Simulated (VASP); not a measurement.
VASP runs on GeSe (space group Pnma) share one base input (HSE06 screened hybrid, plane waves, VASP's PBE PAW potentials (set 64)) and change the settings named in each case.

POSCAR:
```
GeSe
1
   11.3989820000     0.0000000000     0.0000000000
    0.0000000000     3.8352870000     0.0000000000
    0.0000000000     0.0000000000     4.7235970000
Ge Se
4 4
Direct
  0.1291000000   0.2500000000   0.1190000000
  0.8709000000   0.7500000000   0.8810000000
  0.3709000000   0.7500000000   0.6190000000
  0.6291000000   0.2500000000   0.3810000000
  0.8492800000   0.2500000000   0.5154700000
  0.1507200000   0.7500000000   0.4845300000
  0.6507200000   0.7500000000   0.0154700000
  0.3492800000   0.2500000000   0.9845300000
```

### KPOINTS
```
K-points
0
Gamma
 1 3 3
```

**INCAR**
```
SYSTEM  =  GeSe
PREC  =  Accurate; ENCUT  =  300; LREAL  =  F
LASPH  =  T; ISYM  =  3
EDIFF  =  1E-6; NELM  =  100; ALGO  =  Normal
LMAXMIX  =  4
ISMEAR  =  0; SIGMA  =  0.01
GGA  =  PE; LHFCALC  =  T; AEXX  =  0.25
HFSCREEN  =  0.2; PRECFOCK  =  Fast
ISIF  =  2
LWAVE  =  F; LCHARG  =  F
```

POTCAR, in this order: Ge_d Se (PBE.64 set). Program: vasp_std.

| change | E(σ→0) (eV/atom) | pressure (GPa) |
|---|---|---|
| base run | -5.0450 | -2.08 |
| AEXX removed, HFSCREEN removed, ISYM removed, LHFCALC removed, PRECFOCK removed | -4.1723 | ___ |
| HFRCUT = -1, HFSCREEN removed | -5.5429 | -2.45 |
| KPOINTS 1×1×1 Γ-centred mesh | -4.4323 | 6.38 |
| KPOINTS 1×2×2 Γ-centred mesh | -4.9731 | -1.64 |
| KPOINTS 1×3×2 Γ-centred mesh | -5.0570 | -2.42 |
| ENCUT = 180 | -2.3119 | -147.51 |
| ENCUT = 210 | -4.4805 | -46.90 |
| KPOINTS 1×1×1 Γ-centred mesh shifted by (0.5, 0.5, 0.5) | -7.3131 | -17.78 |

**Question.** Some entries are withheld; supply them.

**Answer.** 
- AEXX removed, HFSCREEN removed, ISYM removed, LHFCALC removed, PRECFOCK removed, pressure (GPa): -0.14

The pressures include Pulay stress from the finite cutoff, which is huge at 180 and 210 eV and isn't shown to be converged at 300 eV. The k-meshes are coarse too, and the single-point ones are far from converged. The pressures thus belong to these settings and don't tell how far the cell is from equilibrium.

Energies of different potentials or functionals have different zeros.

Left out are runs that ran out of time, are held back, or changed the cell or the kind of run, fixed moments of cells without a moment, rows past the twelfth, gaps on odd meshes, pressures of charged cells and columns that move by less than the noise.

The structure comes from a computed database's GeSe entry; how it stands against other phases isn't given here. The cell was not relaxed at this level, its lattice was scaled by up to 2.5 %.
